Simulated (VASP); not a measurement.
# K2Si3O7 (glassy 75SiO2-25K2O (mol %)) in VASP: single point with PBE0

Aim: the single point of K2Si3O7 (glassy 75SiO2-25K2O (mol %)) with PBE0.

Program: VASP 6.6.1. These are calculated values, not measurements. Logs are shortened: lines on timing, memory, paths and dates and some standing lists are left out, and cuts for length are marked.

## 1. The cell of the first run

The cell holds an amorphous packing of atoms, 60 atoms: a = 9.950 Å, b = 9.950 Å, c = 9.950 Å, α = 90.00°, β = 90.00°, γ = 90.00°.

## 2. Single point, PBE0

Contents of POSCAR:

```
K2Si3O7
1.0
    9.9503000000      0.0000000000      0.0000000000
    0.0000000000      9.9503000000      0.0000000000
    0.0000000000      0.0000000000      9.9503000000
Si K O
15 10 35
Direct
    0.8641608043      0.6507130840      0.6307957799
    0.0217366556      0.8738378958      0.7511234895
    0.3329446557      0.2585917364      0.4228509570
    0.2278376289      0.0073617016      0.5814766885
    0.2197137856      0.8334419805      0.3278668016
    0.8164690012      0.8981719934      0.9824266360
    0.5010917078      0.0134950546      0.7484008423
    0.6813829196      0.8783580397      0.5137224068
    0.4100656149      0.9012287347      0.0156508074
    0.7277749136      0.5381745951      0.1770167815
    0.1984199223      0.6828164175      0.9351078912
    0.5108252326      0.7694609775      0.2663347401
    0.2494766463      0.1116619461      0.1677782433
    0.9932907469      0.7094927317      0.1611495316
    0.7008483726      0.6242804794      0.8823622807
    0.6201032382      0.4981646761      0.4823713936
    0.6650656934      0.2518433933      0.9853295545
    0.6053410995      0.1076753973      0.2755398477
   -0.0083659970      0.3972177077      0.3517123770
    0.4178629509      0.3850949592      0.7478150460
    0.7095235947      0.1904563713      0.5938153018
    0.0488750702      0.3834878886      0.9501930761
    0.1776361574      0.5892659115      0.5850467251
    0.3265310800      0.4854064730      0.1836057593
    0.9379848400      0.0431547523      0.2520849480
    0.5756194039      0.5720689870      0.8030064338
    0.3500399045      0.7357009241      0.2959271169
    0.5647063910      0.8361854871      0.4016286859
    0.7752902157      0.9872144854      0.4462937283
    0.7209202557      0.3973114579      0.2493087623
    0.2337861771      0.5490058122      0.8579626188
    0.7609548186      0.0297431127      0.0505039458
    0.5959153741      0.6337372946      0.2286233875
    0.9351189910      0.8404160067      0.0886466863
    0.9839385443      0.7648607229      0.6363079236
    0.6050733176      0.9441041445      0.6423357041
    0.8732283541      0.6127377795      0.2131213456
    0.2038789436      0.9710883012      0.2458679948
    0.2303042182      0.1432169351      0.4936913152
    0.5458217751      0.1612135970      0.7853403510
    0.8970134765      0.9270894866      0.8394632225
    0.3556871447      0.1912045670      0.2667041542
    0.4903782256      0.9141428354      0.8784871323
    0.8379976866      0.6152743625      0.7897758284
    0.9046626344      0.5207261106      0.5499297971
    0.5092852604      0.8780946860      0.1458740944
    0.4785200894      0.2690064304      0.4888832604
    0.3532792860      0.0006481106      0.6794262229
    0.0853184859      0.7457523920      0.2933350564
    0.1293438253      0.8007280021      0.8474411551
    0.7145340816      0.7726366732      0.9556321765
    0.3159291742      0.7665587432      0.0158799874
    0.0919728903     -0.0006202293      0.6729265450
    0.7379733599      0.7312805626      0.5609686030
    0.3366737640      0.0455907426      0.0434340028
    0.2259511107      0.8713924825      0.4857289479
    0.7270629273      0.5214591772      0.0141652447
    0.2504685086      0.3964094730      0.4120478505
    0.1268975093      0.2047235702      0.1293876459
    0.0940010331      0.6302489970      0.0586504442
```

Contents of INCAR.step1:

```
SYSTEM = K2Si3O7
PREC = Accurate
ENCUT = 520
EDIFF = 1E-5
ISMEAR = 0
SIGMA = 0.01
LREAL = Auto
LASPH = .TRUE.
NELM = 80
ALGO = Normal
ISIF = 2
LWAVE = .TRUE.
NBANDS = 216
GGA = PE
LUSENCCL = .FALSE.
```

Contents of INCAR.step2:

```
SYSTEM = K2Si3O7
PREC = Accurate
ENCUT = 520
EDIFF = 1E-6
ISMEAR = 0
SIGMA = 0.01
LREAL = Auto
LASPH = .TRUE.
NELM = 80
ALGO = Normal
ISIF = 2
LWAVE = .FALSE.
LCHARG = .TRUE.
GGA = PE
LHFCALC = .TRUE.
AEXX = 0.25
PRECFOCK = Fast
LELF = .TRUE.
LVHAR = .TRUE.
NBANDS = 216
ISTART = 1
LUSENCCL = .FALSE.
```

Contents of KPOINTS:

```
regular mesh
0
G
  1 1 1
  0 0 0
```

Potentials or basis: VASP PAW PBE potentials, release 64 (Si, K_sv, O).

On the command line:

```console
cat potpaw_PBE.64/Si/POTCAR potpaw_PBE.64/K_sv/POTCAR potpaw_PBE.64/O/POTCAR > POTCAR
cp INCAR.step1 INCAR
mpirun -np 1 vasp_gam > vasp.out
cp INCAR.step2 INCAR
mpirun -np 1 vasp_gam > vasp.out
```

OUTCAR:

```text
SYSTEM = K2Si3O7
   PREC = Accurate
   ENCUT = 520
   EDIFF = 1E-6
   ISMEAR = 0
   LREAL = Auto
   LASPH = .TRUE.
   NELM = 80
   ISIF = 2
   GGA = PE
   LHFCALC = .TRUE.
   AEXX = 0.25
   PRECFOCK = Fast
   ISTART = 1

 ion  position               nearest neighbor table
   1  0.864  0.651  0.631-  45 1.58  44 1.64  54 1.64  35 1.65   2 2.97  15 3.00   8 3.13  23 3.21
                            16 3.22
   2  0.022  0.874  0.751-  41 1.61  50 1.61  35 1.62  53 1.63   4 2.97   1 2.97   6 3.09
   3  0.333  0.259  0.423-  47 1.59  58 1.60  39 1.69  42 1.71  13 3.04   4 3.14  24 3.28  18 3.43

   4  0.228  0.007  0.581-  48 1.59  39 1.61  53 1.63  56 1.65   2 2.97   5 3.06   3 3.14
   5  0.220  0.833  0.328-  38 1.60  56 1.62  49 1.63  27 1.65  12 3.03  14 3.06   4 3.06
   6  0.816  0.898  0.982-  32 1.57  51 1.63  41 1.66  34 1.69   2 3.09  15 3.12  14 3.13  25 3.28

   7  0.501  0.013  0.748-  40 1.58  48 1.63  36 1.63  43 1.63   9 3.02  21 3.13
   8  0.681  0.878  0.514-  29 1.58  36 1.63  54 1.64  28 1.66   1 3.13  21 3.22  18 3.38
   9  0.410  0.901  0.016-  43 1.59  52 1.63  55 1.63  46 1.65  12 2.99   7 3.02  13 3.04  11 3.13

  10  0.728  0.538  0.177-  30 1.58  57 1.63  37 1.67  33 1.70  15 3.07  14 3.15  16 3.25  19 3.45

  11  0.198  0.683  0.935-  31 1.58  50 1.62  52 1.65  60 1.69  14 3.05   9 3.13  22 3.33  24 3.41
[... 5 lines left out ...]
  15  0.701  0.624  0.882-  26 1.56  44 1.65  51 1.65  57 1.68   1 3.00  10 3.07   6 3.12
  16  0.620  0.498  0.482-  47 2.68  54 2.71  30 2.72  33 2.87   1 3.22  10 3.25  21 3.38  20 3.51

  17  0.665  0.252  0.985-  40 2.49  32 2.49  57 2.77  18 3.28  20 3.66
  18  0.605  0.108  0.276-  42 2.62  29 2.68  46 2.79  32 2.83  17 3.28   8 3.38  25 3.38   3 3.43
                            21 3.43
  19  0.992  0.397  0.352-  45 2.48  58 2.64  37 2.81  30 2.88  10 3.45  23 3.53  25 3.70
  20  0.418  0.385  0.748-  26 2.50  40 2.59  31 2.69  47 2.89  16 3.51  23 3.53  17 3.66  21 3.81

  21  0.710  0.190  0.594-  40 2.52  29 2.58  47 2.64  36 2.71   7 3.13   8 3.22  16 3.38  18 3.43
                            20 3.81
  22  0.049  0.383  0.950-  31 2.63  59 2.64  60 2.72  11 3.33  24 3.75
  23  0.178  0.589  0.585-  35 2.65  58 2.68  31 2.80  45 2.82   1 3.21  20 3.53  19 3.53
  24  0.327  0.485  0.184-  58 2.55  27 2.74   3 3.28  11 3.41  12 3.47  22 3.75
  25  0.938  0.043  0.252-  29 2.58  34 2.59  32 2.67  38 2.74  59 2.76   6 3.28  13 3.28  18 3.38
                            19 3.70
  26  0.576  0.572  0.803-  15 1.56  20 2.50
  27  0.350  0.736  0.296-   5 1.65  12 1.66  24 2.74
  28  0.565  0.836  0.402-  12 1.59   8 1.66
  29  0.775  0.987  0.446-   8 1.58  25 2.58  21 2.58  18 2.68
  30  0.721  0.397  0.249-  10 1.58  16 2.72  19 2.88
  31  0.234  0.549  0.858-  11 1.58  22 2.63  20 2.69  23 2.80
  32  0.761  0.030  0.051-   6 1.57  17 2.49  25 2.67  18 2.83
  33  0.596  0.634  0.229-  12 1.64  10 1.70  16 2.87
  34  0.935  0.840  0.089-  14 1.60   6 1.69  25 2.59
  35  0.984  0.765  0.636-   2 1.62   1 1.65  23 2.65
  36  0.605  0.944  0.642-   8 1.63   7 1.63  21 2.71
  37  0.873  0.613  0.213-  14 1.62  10 1.67  19 2.81
  38  0.204  0.971  0.246-   5 1.60  13 1.66  25 2.74
  39  0.230  0.143  0.494-   4 1.61   3 1.69
  40  0.546  0.161  0.785-   7 1.58  17 2.49  21 2.52  20 2.59
[... 6 lines left out ...]
  47  0.479  0.269  0.489-   3 1.59  21 2.64  16 2.68  20 2.89
  48  0.353  0.001  0.679-   4 1.59   7 1.63
  49  0.085  0.746  0.293-   5 1.63  14 1.64
  50  0.129  0.801  0.847-   2 1.61  11 1.62
  51  0.715  0.773  0.956-   6 1.63  15 1.65
  52  0.316  0.767  0.016-   9 1.63  11 1.65
  53  0.092  0.999  0.673-   2 1.63   4 1.63
  54  0.738  0.731  0.561-   8 1.64   1 1.64  16 2.71
  55  0.337  0.046  0.043-   9 1.63  13 1.65
  56  0.226  0.871  0.486-   5 1.62   4 1.65
  57  0.727  0.521  0.014-  10 1.63  15 1.68  17 2.77
  58  0.250  0.396  0.412-   3 1.60  24 2.55  19 2.64  23 2.68
  59  0.127  0.205  0.129-  13 1.58  22 2.64  25 2.76
  60  0.094  0.630  0.059-  14 1.63  11 1.69  22 2.72

  LATTYP: Found a simple cubic cell.
 ALAT       =     9.9503000000

  Lattice vectors:

 A1 = (   9.9503000000,   0.0000000000,   0.0000000000)
 A2 = (   0.0000000000,   9.9503000000,   0.0000000000)
 A3 = (   0.0000000000,   0.0000000000,   9.9503000000)

Analysis of symmetry for initial positions (statically):
=====================================================================
 Subroutine PRICEL returns:
 Original cell was already a primitive cell.

 Routine SETGRP: Setting up the symmetry group for a
[... 192 lines left out ...]
            Coordinates               Weight
  0.000000  0.000000  0.000000      1.000000
   k-points           NKPTS =      1   k-points in BZ     NKDIM =      1   number of bands    NBANDS=    216
   number of dos      NEDOS =    301   number of ions     NIONS =     60
   total plane-waves  NPLWV = 512000
   dimension x,y,z NGX =    80 NGY =   80 NGZ =   80
   dimension x,y,z NGXF=   160 NGYF=  160 NGZF=  160
   ions per type =              15  10  35
   NGX,Y,Z   is equivalent  to a cutoff of  13.37, 13.37, 13.37 a.u.
   NGXF,Y,Z  is equivalent  to a cutoff of  26.73, 26.73, 26.73 a.u.
 SYSTEM =  K2Si3O7
   PREC   = accura    normal or accurate (medium, high low for compatibility)
   ISTART =      1    job   : 0-new  1-cont  2-samecut
   ICHARG =      0    charge: 1-file 2-atom 10-const
   ISPIN  =      1    spin polarized calculation?
   LNONCOLLINEAR =      F non collinear calculations
   LSORBIT =      F    spin-orbit coupling
   LASPH  =      T    aspherical Exc in radial PAW
   ENCUT  =  520.0 eV  38.22 Ry    6.18 a.u.  18.50 18.50 18.50*2*pi/ulx,y,z
   NELM   =     80;   NELMIN=  2; NELMDL=  0     # of ELM steps
   EDIFF  = 0.1E-05   stopping-criterion for ELM
   LREAL  =      T    real-space projection
   EDIFFG = 0.1E-04   stopping-criterion for IOM
   NSW    =      0    number of steps for IOM
   IBRION =     -1    ionic relax: 0-MD 1-quasi-New 2-CG
   NFREE  =      0    steps in history (QN), initial steepest desc. (CG)
   ISIF   =      2    stress and relaxation
   ISYM   =      3    0-nonsym 1-usesym 2-fastsym
   POTIM  = 0.5000    time-step for ionic-motion
   TEBEG  =    0.0;   TEEND  =   0.0 temperature during run
   PSTRESS=    0.0 pullay stress
   NELECT =     360.0000    total number of electrons
   NUPDOWN=      -1.0000    fix difference up-down
   EMIN   =  10.00;   EMAX   =-10.00  energy-range for DOS
   EFERMI =   0.00;   METHOD = LEGACY
   ISMEAR =     0;   SIGMA  =   0.01  broadening in eV -4-tet -1-fermi 0-gaus
   EFERMI_NEDOS =   21; number of points for ismear=-14 and -15
   IALGO  =     38    algorithm
   IMIX   =      1    mixing-type and parameters
     AMIX     =   0.40;   BMIX     =  1.00
     AMIX_MAG =   1.60;   BMIX_MAG =  1.00
  volume/ion in A,a.u.               =      16.42       110.80
  Fermi-wavevector in a.u.,A,eV,Ry     =   1.170414  2.211762 18.638197  1.369869
  Thomas-Fermi vector in A             =   2.306873
   LORBIT       =      0    0 simple, 1 ext, 2 COOP (PROOUT), +10 PAW based schemes
   GGA     = PE    functional components
   LHFCALC =     T    Hartree Fock is set to
   PRECFOCK=fast      Normal, Fast or Accurate (Low or Medium for compatibility)
   ENCUT4O =  -1.0   cutoff for four orbital integrals eV
   NKREDX  =     1    reduce k-point grid by
   NKREDY  =     1    reduce k-point grid by
   NKREDZ  =     1    reduce k-point grid by
   AEXX    =    0.2500 exact exchange contribution
   HFSCREEN=    0.0000 screening length (either q_TF or 0.3 A-1)
   HFSCREENC=   0.0000 screening length for correlation (either q_TF or 0.3 A-1)
   ENCUTFOCK=  -1.0 apply spherical cutoff to Coloumb kernel
   IVDW    =     0    specifies the selected vdW correction
   LEPSILON=     F    determine dielectric tensor
   LRPA    =     F    only Hartree local field effects (RPA)
 non-spin polarized calculation
 Gauss-broadening in eV      SIGMA  =   0.01
  energy-cutoff  :      520.00
  volume of cell :      985.16
 maximum number of plane-waves:     13373
 NGX is ok and might be reduce to    80
  NGX = 40; NGY = 40; NGZ = 40

 number of electron     360.0000023 magnetization

 Free energy of the ion-electron system (eV)
  ---------------------------------------------------
  ext. energy  EPLUGINS =         0.00000000
  ---------------------------------------------------
  free energy    TOTEN  =      -538.55430020 eV

  energy without entropy =     -538.55430020  energy(sigma->0) =     -538.55430020

 E-fermi :  -0.5977     XC(G=0):  -6.5005

 val. band max:       -0.7010778474   @ k =   0.0000   0.0000   0.0000
 cond. band min:       5.0154710786   @ k =   0.0000   0.0000   0.0000
 fundamental gap:      5.7165489260
 Fermi energy:        -0.5976545359

 k-point     1 :       0.0000    0.0000    0.0000
  band No.  band energies     occupation
      1     -31.7064      2.00000
      2     -31.6766      2.00000
      3     -31.0566      2.00000
      4     -31.0422      2.00000
      5     -30.9925      2.00000
      6     -30.9491      2.00000
[... 184 lines left out ...]
    191       8.1535      0.00000
    192       8.2419      0.00000
 [bands above 192 left out]

------------------------ aborting loop because EDIFF is reached ----------------------------------------

  FORCE on cell =-STRESS in cart. coord.  units (eV):
  Direction    XX          YY          ZZ          XY          YZ          ZX
  --------------------------------------------------------------------------------------
  -------------------------------------------------------------------------------------
  Total       -0.4425676    -13.7298153      0.5253232      1.7522546     -4.8739869      1.5155341
  in kB       -0.7197499    -22.3288704      0.8543359      2.8497009     -7.9265903      2.4647211
  external PRESSURE =      -7.3980948 kB  Pullay stress =       0.0000000 kB

 VOLUME and BASIS-vectors are now :
 -----------------------------------------------------------------------------
  energy-cutoff  :      520.00
  volume of cell :      985.16
      direct lattice vectors                 reciprocal lattice vectors
     9.950300000  0.000000000  0.000000000     0.100499482  0.000000000  0.000000000
     0.000000000  9.950300000  0.000000000     0.000000000  0.100499482  0.000000000
     0.000000000  0.000000000  9.950300000     0.000000000  0.000000000  0.100499482

 POSITION                                       TOTAL-FORCE (eV/Angst)
 -----------------------------------------------------------------------------------
      8.59866      6.47479      6.27661         0.029552     -0.048920     -0.087683
      0.21629      8.69495      7.47390         0.027686      0.057799      0.043680
      3.31290      2.57307      4.20749         0.025376      0.066310      0.038891
      2.26705      0.07325      5.78587         0.026937      0.016459      0.038436
      2.18622      8.29300      3.26237        -0.050335     -0.008007      0.044585
      8.12411      8.93708      9.77544         0.004169      0.085172      0.043194
[... 52 lines left out ...]
      1.26267      2.03706      1.28745         0.129661     -0.073604     -0.000590
      0.93534      6.27117      0.58359        -0.012516      0.114843     -0.000640
 -----------------------------------------------------------------------------------
    total drift:                               -0.002745      0.026771      0.018180

  FREE ENERGIE OF THE ION-ELECTRON SYSTEM (eV)
  ---------------------------------------------------
  free  energy   TOTEN  =      -538.5543001987 eV

  energy  without entropy=     -538.5543001987  energy(sigma->0) =     -538.55430020
```

Run time: 7.1 min. Hardware: 1 × NVIDIA H100 80GB with 1 thread of AMD EPYC 7R13 (Zen 3), shared host; peak memory 1.8 GiB.

What came out:

| Property | Result |
| --- | --- |
| Free energy | -538.5543 eV |
| Pressure | -0.7 GPa |
| Largest force | 0.394 eV/Å |
| Band gap on the k mesh | 5.72 eV |

Forces in eV/Å, atoms in the order of the input:
```
Si   0.030 -0.049 -0.088
Si   0.028  0.058  0.044
Si   0.025  0.066  0.039
Si   0.027  0.016  0.038
Si  -0.050 -0.008  0.045
Si   0.004  0.085  0.043
Si  -0.015 -0.027  0.029
Si  -0.030  0.002  0.004
Si   0.067 -0.024 -0.049
Si   0.005 -0.050  0.026
Si   0.020 -0.030 -0.049
Si   0.043  0.004  0.006
Si  -0.062  0.030 -0.049
Si  -0.015 -0.012  0.025
Si  -0.049 -0.031  0.023
K   -0.103  0.009  0.107
K    0.013  0.122  0.027
K    0.072  0.094 -0.022
K    0.013 -0.197 -0.069
K   -0.158 -0.064 -0.011
K    0.314  0.237  0.019
K   -0.163 -0.178 -0.141
K    0.184 -0.051 -0.020
K    0.060 -0.078 -0.174
K   -0.015  0.171  0.133
O    0.144  0.168  0.063
O    0.027  0.085  0.088
O    0.003 -0.035  0.009
O    0.032 -0.218  0.123
O   -0.001  0.016 -0.095
O    0.025  0.163  0.092
O    0.078 -0.196 -0.124
O   -0.006  0.046 -0.055
O   -0.027 -0.115 -0.044
O   -0.115  0.046  0.037
O   -0.021 -0.070  0.004
O   -0.061  0.068 -0.051
O    0.102 -0.034 -0.003
O   -0.022  0.011  0.056
O   -0.113 -0.229  0.003
O    0.013  0.035 -0.038
O   -0.116  0.023 -0.037
O   -0.064  0.043 -0.017
O   -0.026 -0.057  0.002
O   -0.099  0.082  0.211
O   -0.065 -0.087  0.018
O   -0.236 -0.057 -0.103
O   -0.033  0.028 -0.030
O    0.003  0.005  0.006
O   -0.019 -0.002 -0.016
O    0.052 -0.052 -0.047
O    0.017  0.017 -0.071
O   -0.026  0.072  0.011
O    0.069  0.070  0.031
O   -0.036  0.021 -0.029
O    0.037  0.072 -0.022
O   -0.008  0.076  0.009
O    0.130 -0.133  0.083
O    0.130 -0.074 -0.001
O   -0.013  0.115 -0.001
```

Caveat: the k points lie up to 0.63 Å⁻¹ apart; the PAW data sets were made with another functional, which shifts forces and pressure a little.
